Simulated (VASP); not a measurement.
Calculation: PBE GGA, VASP's PBE PAW potentials (set 64) (plane waves; VASP).

VASP ran on this input.

POSCAR:
```
GaIn3As4
6.0761240
  0.9999999818   0.0000000000   0.0000000000
  0.0000000000   0.9999999818   0.0000000000
  0.0000000000   0.0000000000   0.9999999818
In As Ga
3 4 1
direct
  0.0000000000   0.0000000000   0.0000000000
  0.5000000000   0.5000000000   0.0000000000
  0.5000000000   0.0000000000   0.5000000000
  0.2400884635   0.2599115365   0.2599115365
  0.7599115365   0.7400884635   0.2599115365
  0.7599115365   0.2599115365   0.7400884635
  0.2400884635   0.7400884635   0.7400884635
  0.0000000000   0.5000000000   0.5000000000
```

### KPOINTS
```
k-points along high-symmetry lines
15
Line-mode
Reciprocal
  0.000000   0.000000   0.000000 ! GAMMA
  0.000000   0.500000   0.000000 ! X

  0.000000   0.500000   0.000000 ! X
  0.500000   0.500000   0.000000 ! M

  0.500000   0.500000   0.000000 ! M
  0.000000   0.000000   0.000000 ! GAMMA

  0.000000   0.000000   0.000000 ! GAMMA
  0.500000   0.500000   0.500000 ! R

  0.500000   0.500000   0.500000 ! R
  0.000000   0.500000   0.000000 ! X

  0.500000   0.500000   0.500000 ! R
  0.500000   0.500000   0.000000 ! M
```

### INCAR
```
SYSTEM  =  GaIn3As4
PREC  =  Accurate; ENCUT  =  400; LREAL  =  .FALSE.
LASPH  =  .TRUE.; ICHARG  =  11
EDIFF  =  1E-6; NELM  =  100; ALGO  =  Normal
LMAXMIX  =  4
ISMEAR  =  0; SIGMA  =  0.05
GGA  =  PE
LWAVE  =  .FALSE.; LCHARG  =  .FALSE.
```

POTCAR, in this order: In_d As Ga_d (PBE.64 set). Program: vasp_std. Read from the step before: CHGCAR.

The run wrote:

File OSZICAR:
```
       N       E                     dE             d eps       ncg     rms          rms(c)
DAV:   1     0.621738648674E+03    0.62174E+03   -0.28009E+04  7751   0.164E+03
DAV:   2     0.583002220152E+02   -0.56344E+03   -0.55293E+03  8155   0.447E+02
DAV:   3    -0.246041888798E+02   -0.82904E+02   -0.80209E+02  9005   0.181E+02
DAV:   4    -0.295907633931E+02   -0.49866E+01   -0.49395E+01  9481   0.438E+01
DAV:   5    -0.297993862651E+02   -0.20862E+00   -0.20808E+00 11796   0.876E+00
DAV:   6    -0.298042461964E+02   -0.48599E-02   -0.48565E-02 11057   0.117E+00
DAV:   7    -0.298045309244E+02   -0.28473E-03   -0.28472E-03 12562   0.269E-01
DAV:   8    -0.298045367173E+02   -0.57929E-05   -0.57926E-05 11435   0.382E-02
DAV:   9    -0.298045369359E+02   -0.21859E-06   -0.21906E-06  7137   0.840E-03
   1 F= -.29804537E+02 E0= -.29802805E+02  d E =-.346406E-02
```

### OUTCAR
```
 val. band max:        3.7906934336   @ k =   0.0000   0.0000   0.0000

 cond. band min:       3.9111871650   @ k =   0.0000   0.0357   0.0000



 k-point     1 :       0.0000    0.0000    0.0000
  band No.  band energies     occupation
      1     -10.9468      2.00000
      2     -10.9468      2.00000
      3     -10.9468      2.00000
      4     -10.8804      2.00000
      5     -10.8804      2.00000
      6     -10.5797      2.00000
      7     -10.5797      2.00000
      8     -10.5797      2.00000
      9     -10.4499      2.00000
     10     -10.4499      2.00000
     11     -10.4499      2.00000
     12     -10.4203      2.00000
     13     -10.4105      2.00000
     14     -10.4105      2.00000
     15     -10.4105      2.00000
     16     -10.3826      2.00000
     17     -10.3826      2.00000
     18     -10.3757      2.00000
     19     -10.3757      2.00000
     20     -10.3407      2.00000
     21      -7.8753      2.00000
     22      -5.9957      2.00000
     23      -5.9957      2.00000
     24      -5.9957      2.00000
     25      -2.4809      2.00000
     26      -1.7728      2.00000
     27      -1.7728      2.00000
     28       1.4999      2.00000
     29       1.4999      2.00000
     30       1.4999      2.00000
     31       1.6878      2.00000
     32       1.6878      2.00000
     33       1.6878      2.00000
     34       3.3519      2.00000
     35       3.7907      1.55950
     36       3.7907      1.55950
     37       3.7907      1.55949
     38       5.4433      0.00000
     39       5.4433      0.00000
     40       5.4433      0.00000
     41       5.6694      0.00000
     42       5.6694      0.00000
     43       5.9257      0.00000

 k-point     2 :       0.0000    0.0357    0.0000
  band No.  band energies     occupation
      1     -10.9467      2.00000
      2     -10.9467      2.00000
      3     -10.9467      2.00000
      4     -10.8803      2.00000
      5     -10.8803      2.00000
      6     -10.5795      2.00000
...
```

The two band-edge lines in OUTCAR don't give a gap: with 72 electrons, 36 bands are filled, and bands 35 to 37 touch at Γ (3.7907 eV), so the gap is zero. The s-like conduction state (band 34) lies below them, an inverted order that comes from PBE's underestimated gap.

The density is held fixed in this step, so its total energy and stress have no physical meaning. Unless said otherwise, spin-orbit coupling is left out, though it shifts the bands of the heavy elements here.

The structure was generated: GaIn3As4 was put into an ordered model structure (P-43m), which need not be its known phase. It was relaxed first, which changed the volume by +6 %.
